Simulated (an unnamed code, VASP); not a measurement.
**Two plane-wave programs on Y2Be**

```xyz
6
Lattice="0.0000 3.9482 3.9482 3.9482 0.0000 3.9482 3.9482 3.9482 0.0000" Properties=species:S:1:pos:R:3 pbc="T T T"
Y     4.9352    4.9352    4.9352
Y     4.9352    2.9611    2.9611
Y     2.9611    2.9611    4.9352
Y     2.9611    4.9352    2.9611
Be    0.0000    0.0000    0.0000
Be    1.9741    1.9741    1.9741
```

Alike in both runs: task relaxation of cell and atoms; functional PBE; k mesh 4 × 4 × 4; occupations gaussian, width 0.1 eV; no spin polarisation.

```csv
,VASP,unnamed code
version,VASP 6.6.1,unnamed code
potentials or method,"VASP PAW PBE potentials, release 64 (Y_sv, Be)","scalar-relativistic, plane waves, PAW"
plane-wave cutoff (eV),600,420
valence electrons in the cell,48,48
```

VASP gave:

```
gap on the k mesh at the Fermi level, each at its own relaxed structure (eV) : none
relaxed volume (Å³/atom)                                                     : 26.94
relaxed cell length with the largest relative difference (Å)                 : 6.115
energy change over the relaxation (meV/atom)                                 : -247
```

Question: What did the unnamed code give for the same quantities?

Answer: gap on the k mesh at the Fermi level, each at its own relaxed structure (eV): none; relaxed volume (Å³/atom): 26.82; relaxed cell length with the largest relative difference (Å): 6.106; energy change over the relaxation (meV/atom): -249.

A gap of «none» marks a metal or a gap that the smearing closes.

Caveats: the volume moved by over 15 % (VASP).

Run times:

|  | VASP | unnamed code |
| --- | --- | --- |
| wall time | not given | 12 s |
| run on | 1 core | 1 thread |
| processor | Intel Xeon 6975P-C (Granite Rapids) | Arm Neoverse V1 |
| launch command | `mpirun -np 1 vasp_std > vasp.out` | `dft run input.yaml --threads 1 --pin off --max-ram 2560MiB --backend cpu --events-out ev --progress --plain --runs-dir out` |

Each run was timed once on a host shared with other jobs, which can slow it. The unnamed code's time covers its whole relaxation, of 5 steps. The unnamed code was a development build. These times show the scale of the cost.
